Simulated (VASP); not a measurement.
# A VASP study of VCrO4 (optB86b-vdW + U): structure first, properties next, part 3 of 8

How well does optB86b-vdW + U reproduce what experiment finds for VCrO4? The cell is relaxed first, and properties follow on it. The start is a cell from a database of measured crystal structures.

VASP 6.6.1; optB86b-vdW, DFT+U (Cr d 4 eV, V d 5 eV), spin-polarised from a ferromagnetic start; plane waves and PAW (V_sv, Cr_pv, O).

Still holding for the runs below: The magnetic state follows from one typed start and may not be the lowest.

So far, gap on the k-mesh (eV): step 2 (full relaxation (optB86b-vdW + U)) 2.12. The relaxed cell has a, b, c = 5.646, 8.285, 6.103 Å (conventional setting).

**3. Second relaxation**

A relaxation keeps the plane waves of the cell it began with, so it is repeated from the new cell, on a basis made for it. The mesh changes with the cell too.

Input file INCAR:

```
SYSTEM = VCrO4
PREC = Accurate
ENCUT = 520
EDIFF = 1E-06
NELM = 100
ISMEAR = 0
SIGMA = 0.05
LREAL = .FALSE.
ALGO = Normal
GGA = MK
AGGAC = 0
LUSE_VDW = .TRUE.
PARAM1 = 0.1234
PARAM2 = 1
LASPH = .TRUE.
NBANDS = 73
ISPIN = 2
MAGMOM = 2 2 3 3 0 0 0 0 0 0 0 0
LDAU = .TRUE.
LDAUTYPE = 2
LDAUL = 2 2 -1
LDAUU = 5 4 0
LDAUJ = 0 0 0
LDAUPRINT = 1
LMAXMIX = 4
LORBIT = 11
LWAVE = .FALSE.
LCHARG = .FALSE.
KPAR = 4
NCORE = 2
IBRION = 2
NSW = 60
ISIF = 3
EDIFFG = -0.01
```

Input file POSCAR:

```
VCrO4
1.0
    2.8230055340     -4.1427358862      0.0000000000
    2.8230055340      4.1427358862      0.0000000000
    0.0000000000      0.0000000000      6.1030386435
V Cr O
2 2 8
Direct
    0.6412579368      0.3587420632      0.2500000000
    0.3587420632      0.6412579368      0.7500000000
    0.0000000000      0.0000000000      0.0000000000
    0.0000000000      0.0000000000      0.5000000000
    0.7612762714      0.2387237286      0.0269905369
    0.2387237286      0.7612762714      0.5269905369
    0.2387237286      0.7612762714      0.9730094631
    0.7612762714      0.2387237286      0.4730094631
    0.7855612089      0.7478143723      0.2500000000
    0.2144387911      0.2521856277      0.7500000000
    0.7478143723      0.7855612089      0.7500000000
    0.2521856277      0.2144387911      0.2500000000
```

Input file KPOINTS:

```
Automatic mesh
0
Gamma
4 4 3
0 0 0
```

The projector-augmented-wave data sets are V_sv, Cr_pv and O (PBE family, release 64).

Command:

```console
$ mpirun -np 8 vasp_std
```

The log of the run:

```text
[banner, memory and clock lines left out]
running    8 mpi-ranks, on    1 nodes
 distrk:  each k-point on    2 cores,    4 groups
 distr:  one band on    2 cores,    1 groups

 POSCAR found type information on POSCAR V CrO
 POSCAR found :  3 types and      12 ions
 [... a notice as in an earlier step ...]

 [... a notice as in an earlier step ...]

 LDA part: xc-table for (Slater+PW92), standard interpolation
 POSCAR, INCAR and KPOINTS ok, starting setup
 FFT: planning ... GRIDC
 FFT: planning ... GRID_SOFT
 FFT: planning ... GRID
 WAVECAR not read
 entering main loop
       N       E                     dE             d eps       ncg     rms          rms(c)
DAV:   1     0.134637734539E+04    0.13464E+04   -0.53211E+04  4152   0.144E+03
DAV:   2     0.394979722175E+02   -0.13069E+04   -0.12116E+04  4236   0.459E+02
DAV:   3    -0.895526993114E+02   -0.12905E+03   -0.12602E+03  4505   0.158E+02
DAV:   4    -0.925665848255E+02   -0.30139E+01   -0.30040E+01  4608   0.253E+01
DAV:   5    -0.926252469683E+02   -0.58662E-01   -0.58626E-01  5768   0.314E+00    0.713E+01
DAV:   6    -0.722313248788E+02    0.20394E+02   -0.14049E+02  5003   0.829E+01    0.406E+01
DAV:   7    -0.705856458450E+02    0.16457E+01   -0.89208E+01  4487   0.807E+01    0.350E+01
DAV:   8    -0.661284288947E+02    0.44572E+01   -0.10784E+01  4594   0.187E+01    0.204E+01
DAV:   9    -0.638256635870E+02    0.23028E+01   -0.28760E+00  5285   0.152E+01    0.526E+00
DAV:  10    -0.639372259585E+02   -0.11156E+00   -0.65007E-01  4505   0.374E+00    0.336E+00
DAV:  11    -0.638933793160E+02    0.43847E-01   -0.24953E-01  4586   0.233E+00    0.745E-01
DAV:  12    -0.638965647497E+02   -0.31854E-02   -0.20629E-02  4773   0.811E-01    0.391E-01
DAV:  13    -0.638964439583E+02    0.12079E-03   -0.52475E-03  4493   0.338E-01    0.224E-01
DAV:  14    -0.638973562383E+02   -0.91228E-03   -0.12097E-03  4854   0.153E-01    0.149E-01
DAV:  15    -0.638975844480E+02   -0.22821E-03   -0.15228E-04  4378   0.612E-02    0.808E-02
DAV:  16    -0.638977017487E+02   -0.11730E-03   -0.15582E-04  4596   0.568E-02    0.394E-02
DAV:  17    -0.638977221939E+02   -0.20445E-04   -0.51003E-05  4494   0.387E-02    0.220E-02
DAV:  18    -0.638977256926E+02   -0.34987E-05   -0.13847E-05  4230   0.198E-02    0.120E-02
DAV:  19    -0.638977272897E+02   -0.15971E-05   -0.46007E-06  3531   0.884E-03    0.666E-03
DAV:  20    -0.638977286253E+02   -0.13356E-05   -0.19927E-06  2472   0.616E-03    0.355E-03
DAV:  21    -0.638977286307E+02   -0.54461E-08   -0.46822E-07  2145   0.346E-03
   1 F= -.63897729E+02 E0= -.63897729E+02  d E =-.638977E+02  mag=     6.0000
 curvature:   0.00 expect dE= 0.000E+00 dE for cont linesearch  0.000E+00
 trial: gam= 0.00000 g(F)=  0.251E-04 g(S)=  0.752E-04 ort = 0.000E+00 (trialstep = 0.100E+01)
 search vector abs. value=  0.100E-03
 reached required accuracy - stopping structural energy minimisation
```

Run time: 2.3 min. Hardware: 8 MPI ranks of AMD EPYC 7R43, shared host; peak memory 4 GiB; 18 min of CPU time.

Parts of OUTCAR (step 3):

```text
  LATTYP: Found a base centered orthorhombic cell.
 ALAT       =     5.6460110680
 B/A-ratio  =     1.4674912381
 C/A-ratio  =     1.0809469854

 Found     14 irreducible k-points:

   k-points           NKPTS =     14   k-points in BZ     NKDIM =     14   number of bands    NBANDS=     73

   ENCUT  =  520.0 eV  38.22 Ry    6.18 a.u.   9.32  9.32 11.35*2*pi/ulx,y,z

   NELECT =      98.0000    total number of electrons

atom =   1  type =  1  l = 2

 onsite density matrix

spin component  1

  0.3267 -0.0000  0.0000 -0.0000  0.0000
 -0.0000  0.4517  0.0000  0.0000 -0.0000
  0.0000  0.0000  0.3032  0.0000 -0.0731
 -0.0000  0.0000  0.0000  0.2513  0.0000
  0.0000 -0.0000 -0.0731  0.0000  0.2951

spin component  2

  0.3000 -0.0000  0.0000  0.0000 -0.0000
 -0.0000  0.4227  0.0000  0.0000  0.0000
  0.0000  0.0000  0.3018  0.0000 -0.0661
  0.0000  0.0000  0.0000  0.2073 -0.0000
 -0.0000  0.0000 -0.0661 -0.0000  0.2470

 occupancies and eigenvectors

  o =  0.2028  v =  0.0000  0.0000  0.0000  0.0000  0.0000  0.0000 -0.0000 -0.5555  0.0000 -0.8315      0.0000  0.0000  0.0000  0.0000  0.0000  0.0000  0.0000  0.0000  0.0000  0.0000
  o =  0.2073  v =  0.0000  0.0000  0.0000  0.0000  0.0000  0.0000 -0.0000 -0.0000 -1.0000 -0.0000      0.0000  0.0000  0.0000  0.0000  0.0000  0.0000  0.0000  0.0000  0.0000  0.0000
  o =  0.2259  v =  0.0000  0.0000 -0.6875  0.0000 -0.7262  0.0000  0.0000  0.0000  0.0000  0.0000      0.0000  0.0000  0.0000  0.0000  0.0000  0.0000  0.0000  0.0000  0.0000  0.0000
  o =  0.2513  v =  0.0000  0.0000  0.0000  1.0000  0.0000  0.0000  0.0000  0.0000  0.0000  0.0000      0.0000  0.0000  0.0000  0.0000  0.0000  0.0000  0.0000  0.0000  0.0000  0.0000
  o =  0.3000  v =  0.0000  0.0000  0.0000  0.0000  0.0000  1.0000  0.0000  0.0000  0.0000  0.0000      0.0000  0.0000  0.0000  0.0000  0.0000  0.0000  0.0000  0.0000  0.0000  0.0000
  o =  0.3267  v =  1.0000  0.0000  0.0000  0.0000  0.0000  0.0000  0.0000  0.0000  0.0000  0.0000      0.0000  0.0000  0.0000  0.0000  0.0000  0.0000  0.0000  0.0000  0.0000  0.0000
  o =  0.3459  v =  0.0000  0.0000  0.0000  0.0000  0.0000  0.0000  0.0000 -0.8315  0.0000  0.5555      0.0000  0.0000  0.0000  0.0000  0.0000  0.0000  0.0000  0.0000  0.0000  0.0000
  o =  0.3724  v =  0.0000  0.0000 -0.7262  0.0000  0.6875  0.0000  0.0000  0.0000  0.0000  0.0000      0.0000  0.0000  0.0000  0.0000  0.0000  0.0000  0.0000  0.0000  0.0000  0.0000
  o =  0.4227  v =  0.0000  0.0000  0.0000  0.0000  0.0000  0.0000 -1.0000  0.0000  0.0000  0.0000      0.0000  0.0000  0.0000  0.0000  0.0000  0.0000  0.0000  0.0000  0.0000  0.0000
  o =  0.4517  v =  0.0000  1.0000  0.0000 -0.0000 -0.0000  0.0000  0.0000  0.0000  0.0000  0.0000      0.0000  0.0000  0.0000  0.0000  0.0000  0.0000  0.0000  0.0000  0.0000  0.0000

atom =   2  type =  1  l = 2

 onsite density matrix

spin component  1

  0.3267 -0.0000  0.0000  0.0000  0.0000
 -0.0000  0.4517 -0.0000  0.0000 -0.0000
  0.0000 -0.0000  0.3032  0.0000 -0.0731
  0.0000  0.0000  0.0000  0.2513  0.0000
  0.0000 -0.0000 -0.0731  0.0000  0.2951

spin component  2

  0.3000 -0.0000  0.0000  0.0000 -0.0000
 -0.0000  0.4227 -0.0000  0.0000 -0.0000
  0.0000 -0.0000  0.3018  0.0000 -0.0661
  0.0000  0.0000  0.0000  0.2073 -0.0000
 -0.0000 -0.0000 -0.0661 -0.0000  0.2470

 occupancies and eigenvectors

  o =  0.2028  v =  0.0000  0.0000  0.0000  0.0000  0.0000  0.0000  0.0000 -0.5555 -0.0000 -0.8315      0.0000  0.0000  0.0000  0.0000  0.0000  0.0000  0.0000  0.0000  0.0000  0.0000
  o =  0.2073  v =  0.0000  0.0000  0.0000  0.0000  0.0000  0.0000  0.0000  0.0000 -1.0000  0.0000      0.0000  0.0000  0.0000  0.0000  0.0000  0.0000  0.0000  0.0000  0.0000  0.0000
  o =  0.2259  v =  0.0000  0.0000  0.6875 -0.0000  0.7262  0.0000  0.0000  0.0000  0.0000  0.0000      0.0000  0.0000  0.0000  0.0000  0.0000  0.0000  0.0000  0.0000  0.0000  0.0000
  o =  0.2513  v =  0.0000 -0.0000 -0.0000 -1.0000  0.0000  0.0000  0.0000  0.0000  0.0000  0.0000      0.0000  0.0000  0.0000  0.0000  0.0000  0.0000  0.0000  0.0000  0.0000  0.0000
  o =  0.3000  v =  0.0000  0.0000  0.0000  0.0000  0.0000  1.0000  0.0000  0.0000  0.0000  0.0000      0.0000  0.0000  0.0000  0.0000  0.0000  0.0000  0.0000  0.0000  0.0000  0.0000
  o =  0.3267  v =  1.0000  0.0000  0.0000  0.0000  0.0000  0.0000  0.0000  0.0000  0.0000  0.0000      0.0000  0.0000  0.0000  0.0000  0.0000  0.0000  0.0000  0.0000  0.0000  0.0000
  o =  0.3459  v =  0.0000  0.0000  0.0000  0.0000  0.0000  0.0000 -0.0000 -0.8315 -0.0000  0.5555      0.0000  0.0000  0.0000  0.0000  0.0000  0.0000  0.0000  0.0000  0.0000  0.0000
  o =  0.3724  v =  0.0000  0.0000 -0.7262 -0.0000  0.6875  0.0000  0.0000  0.0000  0.0000  0.0000      0.0000  0.0000  0.0000  0.0000  0.0000  0.0000  0.0000  0.0000  0.0000  0.0000
  o =  0.4227  v =  0.0000  0.0000  0.0000  0.0000  0.0000  0.0000 -1.0000  0.0000 -0.0000 -0.0000      0.0000  0.0000  0.0000  0.0000  0.0000  0.0000  0.0000  0.0000  0.0000  0.0000
  o =  0.4517  v =  0.0000  1.0000  0.0000 -0.0000 -0.0000  0.0000  0.0000  0.0000  0.0000  0.0000      0.0000  0.0000  0.0000  0.0000  0.0000  0.0000  0.0000  0.0000  0.0000  0.0000

atom =   3  type =  2  l = 2

 onsite density matrix

spin component  1

  0.9313  0.0000  0.0000  0.0889  0.0000
  0.0000  0.9180  0.0677  0.0000  0.1125
  0.0000  0.0677  0.7735  0.0000 -0.2822
[...]
o =  0.0498  v =  0.0000  0.0000  0.0000  0.0000  0.0000  0.0000 -0.9409 -0.1072  0.0000  0.3212      0.0000  0.0000  0.0000  0.0000  0.0000  0.0000  0.0000  0.0000  0.0000  0.0000
  o =  0.1938  v =  0.0000  0.0000  0.0000  0.0000  0.0000 -0.1404  0.0000  0.0000 -0.9901  0.0000      0.0000  0.0000  0.0000  0.0000  0.0000  0.0000  0.0000  0.0000  0.0000  0.0000
  o =  0.2012  v =  0.0000  0.0000  0.0000  0.0000  0.0000  0.0000 -0.2166 -0.5389  0.0000 -0.8141      0.0000  0.0000  0.0000  0.0000  0.0000  0.0000  0.0000  0.0000  0.0000  0.0000
  o =  0.2804  v = -0.1353  0.0000  0.0000 -0.9908  0.0000  0.0000  0.0000  0.0000  0.0000  0.0000      0.0000  0.0000  0.0000  0.0000  0.0000  0.0000  0.0000  0.0000  0.0000  0.0000
  o =  0.2916  v =  0.0000 -0.2051 -0.5159 -0.0000 -0.8317  0.0000  0.0000  0.0000  0.0000  0.0000      0.0000  0.0000  0.0000  0.0000  0.0000  0.0000  0.0000  0.0000  0.0000  0.0000
  o =  0.9434  v = -0.9908  0.0000  0.0000  0.1353  0.0000  0.0000  0.0000  0.0000  0.0000  0.0000      0.0000  0.0000  0.0000  0.0000  0.0000  0.0000  0.0000  0.0000  0.0000  0.0000
  o =  0.9448  v =  0.0000 -0.8982  0.4368 -0.0000 -0.0494  0.0000  0.0000  0.0000  0.0000  0.0000      0.0000  0.0000  0.0000  0.0000  0.0000  0.0000  0.0000  0.0000  0.0000  0.0000
  o =  0.9496  v =  0.0000 -0.3888 -0.7369 -0.0000  0.5530  0.0000  0.0000  0.0000  0.0000  0.0000      0.0000  0.0000  0.0000  0.0000  0.0000  0.0000  0.0000  0.0000  0.0000  0.0000

 E-fermi :   3.0198

 spin component 1
 k-point     1 :       0.0000    0.0000    0.0000
  band No.  band energies     occupation
    ...
     48       1.4992      1.00000
     49       1.5177      1.00000
     50       1.6567      1.00000
     51       1.8459      1.00000
     52       2.4289      1.00000
     53       4.7956      0.00000
     54       5.2499      0.00000
     55       5.4661      0.00000
     56       5.6562      0.00000
     57       6.0965      0.00000
    ...

 k-point     2 :       0.2500    0.0000    0.0000
  band No.  band energies     occupation
    ...
     48       1.5405      1.00000
     49       1.7273      1.00000
     50       1.7537      1.00000
     51       2.1687      1.00000
     52       2.3439      1.00000
     53       4.8792      0.00000
     54       5.4304      0.00000
     55       5.6124      0.00000
     56       5.7463      0.00000
     57       5.8405      0.00000
    ...

 k-point     3 :       0.5000    0.0000    0.0000
  band No.  band energies     occupation
    ...
     48       1.5965      1.00000
     49       1.7408      1.00000
     50       1.7492      1.00000
     51       2.0498      1.00000
     52       2.6024      1.00000
     53       4.9486      0.00000
     54       5.5856      0.00000
     55       5.9069      0.00000
     56       5.9475      0.00000
     57       5.9796      0.00000
    ...

 k-point     4 :       0.2500    0.2500    0.0000
  band No.  band energies     occupation
    ...
     48       1.5912      1.00000
     49       1.5947      1.00000
     50       1.8984      1.00000
     51       2.0063      1.00000
     52       2.5928      1.00000
     53       4.9585      0.00000
     54       5.5151      0.00000
     55       5.7583      0.00000
     56       5.9816      0.00000
     57       6.0200      0.00000
    ...

Total vdW correction in eV:     18.8362823

  Total        0.0098203      0.0914041      0.1012101      0.0000000      0.0000000      0.0000000
  in kB        0.1102199      1.0258912      1.1359504      0.0000000      0.0000000      0.0000000
  external PRESSURE =       0.7573538 kB  Pullay stress =       0.0000000 kB

  energy-cutoff  :      520.00
  volume of cell :      142.75
      direct lattice vectors                 reciprocal lattice vectors
     2.823005534 -4.142735886  0.000000000     0.177116195 -0.120693188  0.000000000
     2.823005534  4.142735886  0.000000000     0.177116195  0.120693188  0.000000000
     0.000000000  0.000000000  6.103038643     0.000000000  0.000000000  0.163852805

 POSITION                                       TOTAL-FORCE (eV/Angst)
 -----------------------------------------------------------------------------------
      2.82301     -1.17039      1.52576         0.000000      0.009028      0.000000
      2.82301      1.17039      4.57728         0.000000     -0.009028      0.000000
      0.00000      0.00000      0.00000        -0.000000      0.000000      0.000000
      0.00000      0.00000      3.05152         0.000000      0.000000      0.000000
      2.82301     -2.16480      0.16472         0.000000     -0.002582      0.000121
      2.82301      2.16480      3.21624         0.000000      0.002582      0.000121
      2.82301      2.16480      5.93831         0.000000      0.002582     -0.000121
      2.82301     -2.16480      2.88680         0.000000     -0.002582     -0.000121
      4.32873     -0.15638      1.52576        -0.004921      0.007628      0.000000
      1.31728      0.15638      4.57728         0.004921     -0.007628      0.000000
      4.32873      0.15638      4.57728        -0.004921     -0.007628      0.000000
      1.31728     -0.15638      1.52576         0.004921      0.007628      0.000000
 -----------------------------------------------------------------------------------
    total drift:                                0.000000      0.000000     -0.000000

  FREE ENERGIE OF THE ION-ELECTRON SYSTEM (eV)
  ---------------------------------------------------
  free  energy   TOTEN  =       -63.8977286307 eV

  energy  without entropy=      -63.8977286307  energy(sigma->0) =      -63.89772863

Total vdW correction in eV:     18.8363139

 total charge
# of ion       s       p       d       tot
------------------------------------------
    1        2.394   6.412   3.061  11.867
    2        2.394   6.412   3.061  11.867
    3        0.277   6.320   3.911  10.507
    4        0.277   6.320   3.911  10.507
    5        1.582   3.431   0.000   5.013
    6        1.582   3.431   0.000   5.013
    7        1.582   3.431   0.000   5.013
    8        1.582   3.431   0.000   5.013
    9        1.559   3.484   0.000   5.043
   10        1.559   3.484   0.000   5.043
   11        1.559   3.484   0.000   5.043
   12        1.559   3.484   0.000   5.043
--------------------------------------------------
tot         17.910  53.121  13.944  84.974

[... 5 parts as in an earlier step ...]

[... 11 further parts left out ...]
```

CONTCAR:

```
VCrO4
   1.00000000000000
     2.8230055340000000   -4.1427358861999997    0.0000000000000000
     2.8230055340000000    4.1427358861999997    0.0000000000000000
     0.0000000000000000    0.0000000000000000    6.1030386434999997
  V               Cr              O
     2     2     8
Direct
     0.6412579368000024    0.3587420631999976    0.2500000000000000
     0.3587420631999976    0.6412579368000024    0.7500000000000000
     0.0000000000000000    0.0000000000000000    0.0000000000000000
     0.0000000000000000    0.0000000000000000    0.5000000000000000
     0.7612762713999999    0.2387237286000001    0.0269905369000014
     0.2387237286000001    0.7612762713999999    0.5269905369000014
     0.2387237286000001    0.7612762713999999    0.9730094630999986
     0.7612762713999999    0.2387237286000001    0.4730094630999986
     0.7855612088999990    0.7478143722999988    0.2500000000000000
     0.2144387911000010    0.2521856277000012    0.7500000000000000
     0.7478143722999988    0.7855612088999990    0.7500000000000000
     0.2521856277000012    0.2144387911000010    0.2500000000000000
```

Little changed from the start: no atom moved by 0.005 Å and no cell edge by 0.1 %.

This step gave:

| Property | Result |
| --- | --- |
| irreducible k-points | 14 |
| free energy (TOTEN) | -63.8977 eV |
| Fermi energy | 3.020 eV |
| pressure | 0.07574 GPa |
| SCF cycles over all ionic steps | 21 |
| gap on the k-mesh | 2.122 eV |

It ends with a largest force of 0.009 eV/Å and a pressure of 0.08 GPa. The volume moved by under 0.01 %: the run met its threshold at the first step.

(Continued in part 4 of 8.)

[Lines on the potential files, build, host, timing and source positions are cut from VASP's logs without a mark.]

[Logs are printed without paths, hosts, clocks, repeated set-up lines and the standing remarks that a program may print on its own settings, such as how far it seeks lower states.]

[Hosts, paths, dates, database ids (printed as entryN), source tags and the programs' standing remarks are cut or masked in the printed files.]

[A measured line is paired with the nearest computed mode of its activity, which favours agreement.]

[In band tables of VASP the shares of atoms and orbitals are scaled to a sum of 1 inside the atoms' spheres.]
